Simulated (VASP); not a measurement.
Computed with PBEsol GGA, VASP's PBE PAW potentials (set 64) (plane waves; VASP 6.6.1).

Input for VASP

**POSCAR**
```
HgTe
1
    6.5670554360     0.0000000000     0.0000000000
    0.0000000000     4.6102888539     0.0000000000
    0.0000000000     0.0000000000     4.5856081179
Hg Te
2 2
Direct
  0.9994127813   0.0000000000   0.0000000000
  0.4994127813   0.5000000000   0.5000000000
  0.2505872187   0.0000000000   0.5000000000
  0.7505872187   0.5000000000   0.0000000000
```

**INCAR**
```
ALGO = Normal
EDIFF = 1E-6
ENCUT = 400
GGA = PS
ISIF = 2
ISMEAR = 1
LASPH = .TRUE.
LCHARG = .FALSE.
LMAXMIX = 6
LORBIT = 11
LREAL = .FALSE.
LWAVE = .TRUE.
NELM = 100
PREC = Accurate
SIGMA = 0.1
SYSTEM = HgTe
```

File KPOINTS_OPT:
```
k-points along high-symmetry lines
15
Line-mode
Reciprocal
  0.000000   0.000000   0.000000 ! GAMMA
  0.500000   0.500000   0.000000 ! S

  0.000000   0.000000   0.000000 ! GAMMA
  0.000000   0.000000   0.500000 ! Z

  0.000000   0.000000   0.000000 ! GAMMA
  0.500000   0.000000   0.000000 ! X

  0.000000   0.000000   0.000000 ! GAMMA
  0.000000   0.500000   0.000000 ! Y

  0.000000   0.000000   0.000000 ! GAMMA
  0.500000   0.000000   0.500000 ! U

  0.000000   0.000000   0.000000 ! GAMMA
  0.000000   0.500000   0.500000 ! T

  0.500000   0.500000   0.000000 ! S
  0.500000   0.500000   0.500000 ! R

  0.000000   0.000000   0.500000 ! Z
  0.500000   0.500000   0.500000 ! R
```

### KPOINTS
```
kpoints
0
G
  5 7 7
0 0 0
```

POTCAR, in this order: Hg Te (PBE.64 set). Program: vasp_std.

What VASP printed:

OSZICAR:
```
       N       E                     dE             d eps       ncg     rms          rms(c)
DAV:   1     0.206711324055E+03    0.20671E+03   -0.13832E+04  2112   0.115E+03
DAV:   2     0.128415464188E+01   -0.20543E+03   -0.19967E+03  2370   0.288E+02
DAV:   3    -0.907392564778E+01   -0.10358E+02   -0.10318E+02  2502   0.662E+01
DAV:   4    -0.921088602120E+01   -0.13696E+00   -0.13690E+00  2694   0.701E+00
DAV:   5    -0.921214837170E+01   -0.12624E-02   -0.12623E-02  2504   0.704E-01    0.105E+01
DAV:   6    -0.876754022561E+01    0.44461E+00   -0.12366E+00  2298   0.129E+01    0.819E+00
DAV:   7    -0.875688873992E+01    0.10651E-01   -0.39669E-01  2232   0.374E+00    0.290E+00
DAV:   8    -0.875058758619E+01    0.63012E-02   -0.48937E-02  2244   0.234E+00    0.879E-01
DAV:   9    -0.875051781561E+01    0.69771E-04   -0.44479E-03  2406   0.711E-01    0.277E-01
DAV:  10    -0.875041807871E+01    0.99737E-04   -0.52594E-04  2380   0.227E-01    0.515E-02
DAV:  11    -0.875043030176E+01   -0.12223E-04   -0.23437E-04  2276   0.130E-01    0.524E-02
DAV:  12    -0.875042538898E+01    0.49128E-05   -0.20118E-05  2334   0.435E-02    0.396E-02
DAV:  13    -0.875042316244E+01    0.22265E-05   -0.18613E-05  2328   0.311E-02    0.229E-02
DAV:  14    -0.875042356906E+01   -0.40662E-06   -0.21919E-06  1814   0.103E-02
   1 F= -.87504236E+01 E0= -.87503629E+01  d E =-.181974E-03
       N       E                     dE             ncg
       N       E                     dE             ncg
       N       E                     dE             ncg
```

File OUTCAR:
```
------------------------ aborting loop because EDIFF is reached ----------------------------------------
  FORCE on cell =-STRESS in cart. coord.  units (eV):
  Direction    XX          YY          ZZ          XY          YZ          ZX
  --------------------------------------------------------------------------------------
  Total       -0.2601164     -0.1862144      0.0011705      0.0000000      0.0000000      0.0000000
  in kB       -3.0018061     -2.1489584      0.0135082      0.0000000      0.0000000      0.0000000
  external PRESSURE =      -1.7124188 kB  Pullay stress =       0.0000000 kB
  volume of cell :      138.83
      direct lattice vectors                 reciprocal lattice vectors
     6.567055436  0.000000000  0.000000000     0.152275249  0.000000000  0.000000000
     0.000000000  4.610288854  0.000000000     0.000000000  0.216906149  0.000000000
     0.000000000  0.000000000  4.585608118     0.000000000  0.000000000  0.218073585
 POSITION                                       TOTAL-FORCE (eV/Angst)
 -----------------------------------------------------------------------------------
      6.56320      0.00000      0.00000        -0.000061      0.000000     -0.000000
      3.27967      2.30514      2.29280        -0.000061     -0.000000     -0.000000
      1.64562      0.00000      2.29280         0.000061      0.000000      0.000000
      4.92915      2.30514      0.00000         0.000061      0.000000      0.000000
 -----------------------------------------------------------------------------------
    total drift:                                0.000031     -0.000000     -0.000000
  FREE ENERGIE OF THE ION-ELECTRON SYSTEM (eV)
  ---------------------------------------------------
  free  energy   TOTEN  =        -8.7504235691 eV

  energy  without entropy=       -8.7502415951  energy(sigma->0) =       -8.75036291

 total charge

# of ion       s       p       d       tot
------------------------------------------
    1        0.748   0.401   9.349  10.498
    2        0.748   0.401   9.349  10.498
    3        1.372   1.953   0.031   3.356
    4        1.372   1.953   0.031   3.356
--------------------------------------------------
tot          4.240   4.709  18.760  27.709
```
(Selected blocks of OUTCAR.)

### OUTCAR
```
 val. band max:        2.6639823248   @ k =   0.0000   0.0000   0.0000

 cond. band min:       2.6873028780   @ k =   0.0000   0.0000   0.0000


 Fermi energy:         2.6865937945

 k-point     1 :       0.0000    0.0000    0.0000
  band No.  band energies     occupation
      1      -9.1632      2.00000
      2      -8.4324      2.00000
      3      -4.5238      2.00000
      4      -4.5237      2.00000
      5      -4.5188      2.00000
      6      -4.3457      2.00000
      7      -4.2006      2.00000
      8      -4.2001      2.00000
      9      -4.0230      2.00000
     10      -4.0163      2.00000
     11      -3.9596      2.00000
     12      -3.6124      2.00000
     13      -2.6857      2.00000
     14       0.4908      2.00000
     15       0.5359      2.00000
     16       1.7934      2.00000
     17       2.6407      1.69380
     18       2.6640      1.37207
     19       2.6873      0.98800
     20       4.5598     -0.00000
     21       5.1466      0.00000
     22       6.8716      0.00000

 k-point     2 :       0.2000    0.0000    0.0000
  band No.  band energies     occupation
      1      -9.1001      2.00000
      2      -8.5094      2.00000
      3      -4.5169      2.00000
      4      -4.4977      2.00000
      5      -4.4932      2.00000
      6      -4.3560      2.00000
      7      -4.2371      2.00000
      8      -4.2369      2.00000
      9      -4.0328      2.00000
     10      -4.0109      2.00000
     11      -3.9651      2.00000
     12      -3.8405      2.00000
     13      -2.1963      2.00000
     14       0.6533      2.00000
     15       0.6972      2.00000
     16       0.9443      2.00000
     17       2.3685      2.00007
     18       2.3964      2.00032
     19       3.4674     -0.00000
     20       4.5753     -0.00000
     21       5.2818      0.00000
     22       6.3864      0.00000

 k-point     3 :       0.4000    0.0000    0.0000
  band No.  band energies     occupation
      1      -8.9287      2.00000
...
```

Unless said otherwise, spin-orbit coupling is left out, though it shifts the bands of the heavy elements here.

The compound is HgTe in the zinc blende structure. This is a bulk cell without vacuum, strained as a (110) film would be: +1 % along a and 0 % along b, with c, the film's normal, left free to relax. The strains are counted from a relaxed cell that was itself slightly off cubic, so they are approximate with respect to ideal zinc blende. The cell holds two primitive cells, so its bands are folded: the levels at Γ include states from another point of the primitive cell's zone. The run gives a semimetal: over the mesh and the band path together there is no gap, so the band edges printed above do not mark one. The partly filled levels at Γ are no proof of this by themselves, since they lie closer together than the smearing width of 0.1 eV.
